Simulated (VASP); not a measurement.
Given:

```xyz
2
Lattice="0.0000 3.3214 3.2492 3.2259 0.0000 3.2492 3.2259 3.3214 0.0000" Properties=species:S:1:pos:R:3 pbc="T T T"
In     0.0000     0.0000     0.0000
Sb     1.6340     1.6607     1.6246
```

Computed with PBE GGA, VASP's PBE PAW potentials (set 64) (plane waves; VASP). Numerical set-up: 400 eV cut-off, 6×6×6 Γ-centred mesh, Gaussian smearing of 0.050 eV, potentials In_d Sb.

Problem. Give the stress tensor in GPa (positive for a compressed cell).

Solution. 
```
 2.28   0.00   0.00
 0.00   1.55  -0.37
 0.00  -0.37   2.14
```
The pressure is its mean diagonal, 1.99 GPa.

The compound is InSb in the zinc blende structure. The cell was not relaxed at this level, atoms are displaced from their ideal sites.
